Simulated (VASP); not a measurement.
# HfOs (F-43m) in VASP: notebook, part 2 of 2

VASP 6.6.1. Earlier steps stand in the parts before.

## (3) Relaxation of cell and atoms, PBE

This run uses another cell than the first one, of 15.84 Å³/atom.

Contents of INCAR:

```
  PREC = Accurate
  ENCUT = 600
  EDIFF = 1E-7
  ISMEAR = 0
  SIGMA = 0.1
  LREAL = F
  LASPH = T
  NELM = 120
  ALGO = Normal
  ISIF = 3
  LWAVE = F
  LCHARG = F
  GGA = PE
  IBRION = 2
  NSW = 90
  EDIFFG = -0.04
  GGA_COMPAT = F
  NELMIN = 4
```

Contents of KPOINTS:

```
Automatic mesh
0
Gamma
  6 6 6
```

Contents of POSCAR:

```
HfOs
1.0
    0.0000000000      2.5116671300      2.5116671300
    2.5116671300      0.0000000000      2.5116671300
    2.5116671300      2.5116671300      0.0000000000
Hf Os
1 1
Direct
    0.0000000000      0.0000000000      0.0000000000
    0.2500000000      0.2500000000      0.2500000000
```

Potentials or basis: VASP PAW PBE potentials, release 64 (Hf_pv, Os).

Command:

```console
$ cat potpaw_PBE.64/Hf_pv/POTCAR potpaw_PBE.64/Os/POTCAR > POTCAR
$ mpirun -np 1 vasp_std > vasp.out
```

OUTCAR:

```text
PREC = Accurate
   ENCUT = 600
   EDIFF = 1E-7
   ISMEAR = 0
   LREAL = F
   LASPH = T
   NELM = 120
   ISIF = 3
   GGA = PE
   IBRION = 2
   NSW = 90
   EDIFFG = -0.04
   NELMIN = 4

 ion  position               nearest neighbor table
   1  0.000  0.000  0.000-   2 2.18   2 2.18   2 2.18   2 2.18
   2  0.250  0.250  0.250-   1 2.18   1 2.18   1 2.18   1 2.18

  LATTYP: Found a face centered cubic cell.
 ALAT       =     5.0233342600

  Lattice vectors:

 A1 = (   0.0000000000,   2.5116671300,   2.5116671300)
 A2 = (   2.5116671300,   0.0000000000,   2.5116671300)
 A3 = (   2.5116671300,   2.5116671300,   0.0000000000)

Analysis of symmetry for initial positions (statically):
=====================================================================
 Subroutine PRICEL returns:
 Original cell was already a primitive cell.

 Routine SETGRP: Setting up the symmetry group for a
 face centered cubic supercell.

 Subroutine GETGRP returns: Found 24 space group operations
 (whereof 24 operations were pure point group operations)
 out of a pool of 48 trial point group operations.

The static configuration has the point symmetry T_d .

Analysis of symmetry for dynamics (positions and initial velocities):
=====================================================================
 Subroutine PRICEL returns:
 Original cell was already a primitive cell.

 Routine SETGRP: Setting up the symmetry group for a
 face centered cubic supercell.

 Subroutine GETGRP returns: Found 24 space group operations
 (whereof 24 operations were pure point group operations)
 out of a pool of 48 trial point group operations.

The dynamic configuration has the point symmetry T_d .

 Subroutine INISYM returns: Found 24 space group operations
 (whereof 24 operations are pure point group operations),
 and found     1 'primitive' translations

[... 75 lines left out ...]
 SYSTEM =  unknown system
   PREC   = accura    normal or accurate (medium, high low for compatibility)
   ISTART =      0    job   : 0-new  1-cont  2-samecut
   ICHARG =      2    charge: 1-file 2-atom 10-const
   ISPIN  =      1    spin polarized calculation?
   LNONCOLLINEAR =      F non collinear calculations
   LSORBIT =      F    spin-orbit coupling
   LASPH  =      T    aspherical Exc in radial PAW
   ENCUT  =  600.0 eV  44.10 Ry    6.64 a.u.   7.09  7.09  7.09*2*pi/ulx,y,z
   NELM   =    120;   NELMIN=  4; NELMDL= -5     # of ELM steps
   EDIFF  = 0.1E-06   stopping-criterion for ELM
   LREAL  =      F    real-space projection
   EDIFFG = -.4E-01   stopping-criterion for IOM
   NSW    =     90    number of steps for IOM
   IBRION =      2    ionic relax: 0-MD 1-quasi-New 2-CG
   NFREE  =      1    steps in history (QN), initial steepest desc. (CG)
   ISIF   =      3    stress and relaxation
   ISYM   =      2    0-nonsym 1-usesym 2-fastsym
   POTIM  = 0.5000    time-step for ionic-motion
   TEBEG  =    0.0;   TEEND  =   0.0 temperature during run
   PSTRESS=    0.0 pullay stress
   NELECT =      18.0000    total number of electrons
   NUPDOWN=      -1.0000    fix difference up-down
   EMIN   =  10.00;   EMAX   =-10.00  energy-range for DOS
   EFERMI =   0.00;   METHOD = LEGACY
   ISMEAR =     0;   SIGMA  =   0.10  broadening in eV -4-tet -1-fermi 0-gaus
   EFERMI_NEDOS =   21; number of points for ismear=-14 and -15
   IALGO  =     38    algorithm
   IMIX   =      4    mixing-type and parameters
     AMIX     =   0.40;   BMIX     =  1.00
     AMIX_MAG =   1.60;   BMIX_MAG =  1.00
  volume/ion in A,a.u.               =      15.84       106.93
  Fermi-wavevector in a.u.,A,eV,Ry     =   1.355794  2.562078 25.009907  1.838176
  Thomas-Fermi vector in A             =   2.482851
   LORBIT       =      0    0 simple, 1 ext, 2 COOP (PROOUT), +10 PAW based schemes
   GGA     = PE    functional components
   LHFCALC =     F    Hartree Fock is set to
   AEXX    =    0.0000 exact exchange contribution
   IVDW    =     0    specifies the selected vdW correction
   LEPSILON=     F    determine dielectric tensor
   LRPA    =     F    only Hartree local field effects (RPA)
 conjugate gradient relaxation of ions
 non-spin polarized calculation
 Gauss-broadening in eV      SIGMA  =   0.10
  energy-cutoff  :      600.00
  volume of cell :       31.69
 maximum number of plane-waves:      1067
   NGX = 15   NGY = 15   NGZ = 15

--------------------------------------- Ionic step        1  -------------------------------------------

 number of electron      18.0000000 magnetization

 Free energy of the ion-electron system (eV)
  ---------------------------------------------------
  ext. energy  EPLUGINS =         0.00000000
  ---------------------------------------------------
  free energy    TOTEN  =       -13.08826538 eV

  energy without entropy =      -13.08503840  energy(sigma->0) =      -13.08665189

 E-fermi :   7.1605     XC(G=0): -12.6522

 val. band max:        7.1443777683   @ k =  -0.3333   0.5000   0.1667
 cond. band min:       7.3660852570   @ k =   0.5000   0.5000   0.0000
 fundamental gap:      0.2217074888
 Fermi energy:         7.1604789219
[... 1031 lines left out ...]
--------------------------------------- Ionic step        8  -------------------------------------------

 number of electron      18.0000003 magnetization

 Free energy of the ion-electron system (eV)
  ---------------------------------------------------
  ext. energy  EPLUGINS =         0.00000000
  ---------------------------------------------------
  free energy    TOTEN  =       -18.68509451 eV

  energy without entropy =      -18.68022546  energy(sigma->0) =      -18.68265999

 E-fermi :   2.4623     XC(G=0): -10.1244

 val. band max:        2.4044799982   @ k =  -0.3333   0.3333   0.0000
 cond. band min:       2.5406571802   @ k =   0.5000   0.5000   0.0000
 fundamental gap:      0.1361771820
 Fermi energy:         2.4623068216
[... 283 lines left out ...]
  FREE ENERGIE OF THE ION-ELECTRON SYSTEM (eV)
  ---------------------------------------------------
  free  energy   TOTEN  =       -18.6850945143 eV

  energy  without entropy=      -18.6802254617  energy(sigma->0) =      -18.68265999

 reached required accuracy - stopping structural energy minimisation
```

OSZICAR:

```text
N       E                     dE             d eps       ncg     rms          rms(c)
DAV:   1     0.105687115323E+03    0.10569E+03   -0.10466E+04   416   0.150E+03
DAV:   2    -0.754213194153E+01   -0.11323E+03   -0.10336E+03   456   0.382E+02
DAV:   3    -0.135633209455E+02   -0.60212E+01   -0.58732E+01   546   0.673E+01
[... 126 lines left out ...]
DAV:   3    -0.186851496931E+02    0.21978E-03   -0.14227E-03   614   0.227E-01    0.797E-02
DAV:   4    -0.186850954413E+02    0.54252E-04   -0.20394E-04   536   0.117E-01    0.432E-02
DAV:   5    -0.186850952674E+02    0.17382E-06   -0.52628E-06   457   0.169E-02    0.268E-02
DAV:   6    -0.186850945218E+02    0.74564E-06   -0.27457E-06   482   0.116E-02    0.352E-03
DAV:   7    -0.186850945143E+02    0.75120E-08   -0.17794E-07   360   0.404E-03
   8 F= -.18685095E+02 E0= -.18682660E+02  d E =-.147561E-03
```

It took 1.7 min on 1 thread of Intel Xeon 8481C, shared host; peak memory 0.17 GiB.

What came out:

```yaml
Free_energy: -18.6851 eV
Relaxed_volume: 26.22 Å³/atom
Relaxed_cell: a = 4.202 Å, b = 4.202 Å, c = 4.202 Å, α = 60.00°, β = 60.00°, γ = 60.00°
Space_group_after_relaxing_to_0.1_Å: F-43m (No. 216)
Pressure_after_relaxing: 0.0 GPa
Band_gap_on_the_k_mesh: zero (bands 9 and 10 overlap by 0.09 eV)
```

Final structure:
```xyz
2
Lattice="0.0000 2.9709 2.9709 2.9709 0.0000 2.9709 2.9709 2.9709 0.0000" Properties=species:S:1:pos:R:3 pbc="T T T"
Hf    0.0000    0.0000    0.0000
Os    1.4855    1.4855    1.4855
```

Levels at points of the mesh, in eV from the Fermi level:
```
           k point  band 5  band 6  band 7  band 8  band 9  band 10  band 11  band 12  band 13
(0.00, 0.00, 0.00)   -1.46   -1.46   -0.84   -0.84   -0.84     2.17     2.17     2.17     5.86
(0.50, 0.00, 0.00)   -1.42   -1.31   -1.31   -0.94   -0.94    -0.15     3.14     3.14     5.15
(0.50, 0.50, 0.00)   -2.23   -1.20   -0.87   -0.87   -0.70     0.08     3.29     4.70     4.70
```

Caveat: the k points lie up to 0.31 Å⁻¹ apart in the final cell; the volume moved by over 15 % at a fixed basis, so the end points are rough; spin-orbit coupling is left out, which moves the levels of the heavy elements.

## (4) Single point, PBE

This run uses another cell than the first one, of 15.84 Å³/atom.

Contents of INCAR:

```
SYSTEM = HfOs
PREC = Accurate ; ENCUT = 600
EDIFF = 1E-6 ; ISMEAR = 0
SIGMA = 0.1 ; LREAL = .False.
LASPH = .True. ; NELM = 120
ALGO = Normal ; ISIF = 2
LWAVE = .False. ; LCHARG = .True.
GGA = PE ; LELF = .True.
LVHAR = .True. ; NBANDS = 16
GGA_COMPAT = .False.
```

Contents of KPOINTS:

```
Automatic mesh
0
Gamma
  6 6 6
  0 0 0
```

POSCAR is that of step 3.

Command:

```console
$ cat potpaw_PBE.64/Hf_pv/POTCAR potpaw_PBE.64/Os/POTCAR > POTCAR
$ mpirun -np 1 vasp_std > vasp.out
```

Run time: 14 s. Hardware: 1 thread of Intel Xeon (Emerald Rapids), shared host; peak memory 0.16 GiB.

It converged, with:

- Free energy: -13.0883 eV
- Pressure: 132.6 GPa
- Band gap on the k mesh: zero (bands 9 and 10 overlap by 0.37 eV)

Levels at points of the mesh, in eV from the Fermi level:
```tsv
k point	band 7	band 8	band 9	band 10	band 11	band 12
(0.00, 0.00, 0.00)	-1.84	-1.84	-1.84	2.62	2.62	2.62
(0.50, 0.00, 0.00)	-3.80	-2.70	-2.70	0.68	4.62	4.62
(0.50, 0.50, 0.00)	-2.71	-1.33	0.21	0.22	3.10	6.35
```

Caveat: the k points lie up to 0.36 Å⁻¹ apart; spin-orbit coupling is left out, which moves the levels of the heavy elements.

## (5) Overview

| task | spin | cell | gap on the mesh (eV) | pressure (GPa) |
| --- | --- | --- | --- | --- |
| single point | collinear | a = 4.206 Å, angles 60.0°, 2 atoms | none | -0.3 |
| relaxation of cell and atoms | off | relaxed from a = 3.552 Å, angles 60.0°, 2 atoms | none | 0.0 |
| single point | off | a = 3.552 Å, angles 60.0°, 2 atoms | none | 132.6 |

Alike in all rows: level PBE; potentials or basis VASP PAW PBE potentials, release 64 (Hf_pv, Os); k mesh 6 × 6 × 6; cutoff (eV) 600; smearing gaussian 0.1 eV.

Caveats: some runs use coarse meshes; spin-orbit coupling is left out, which moves the levels of the heavy elements; the volume moved by over 15 % at a fixed basis, so the end points are rough (at least some runs).

Total energies depend on the potentials used, so only differences within one code and one set of settings carry meaning.

The gap in the log of VASP goes by the Fermi energy; the results here count the filled bands.